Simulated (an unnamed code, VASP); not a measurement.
Cd2GeBr6 in VASP and in the unnamed code

```
Ge Cd Br
1.0
     0.00000    4.81012    4.81012
     4.81012    0.00000    4.81012
     4.81012    4.81012    0.00000
Ge Cd Br
1 2 6
Cartesian
  0.0000 0.0000 0.0000
  2.4051 2.4051 2.4051
  7.2152 7.2152 7.2152
  2.4675 4.8101 4.8101
  4.8101 2.4675 4.8101
  7.1528 4.8101 4.8101
  4.8101 7.1528 4.8101
  4.8101 4.8101 2.4675
  4.8101 4.8101 7.1528
```

Alike in both runs: functional PBE; k mesh 6 × 6 × 6; no spin polarisation.

The unnamed code relaxed the structure, and its values are those at the end. VASP's run is a single point on that final structure, the one shown.

```csv
,VASP,unnamed code
version,VASP 6.6.1,unnamed code
potentials or method,"VASP PAW PBE potentials, release 64 (Ge_d, Cd, Br)",PAW plane waves
plane-wave cutoff (eV),520,420
occupations,"fermi-dirac, width 0.1 eV",fermi-dirac
valence electrons in the cell,80,96
```

The unnamed code gave:

```
pressure (GPa) : 5.0
```

Problem. What did VASP give for the same quantities?

Solution. Pressure (GPa): 5.1.

The two sets of potentials don't hold the same shells in valence.

Cost of the runs:

|  | VASP | unnamed code |
| --- | --- | --- |
| wall time | not given | 116 s |
| run on | 1 core | 2 threads |
| processor | AMD EPYC 9R45 (Zen 5) | Arm Neoverse V1 |
| launch command | `mpirun -np 1 vasp_std > vasp.out` | `dft run input.yaml --threads 2 --pin off --max-ram 3584MiB --backend cpu --events-out ev --progress --plain --runs-dir out` |

Each run was timed once on a host shared with other jobs, which can slow it. The unnamed code's time covers its whole relaxation, of 8 steps. The unnamed code was a development build.
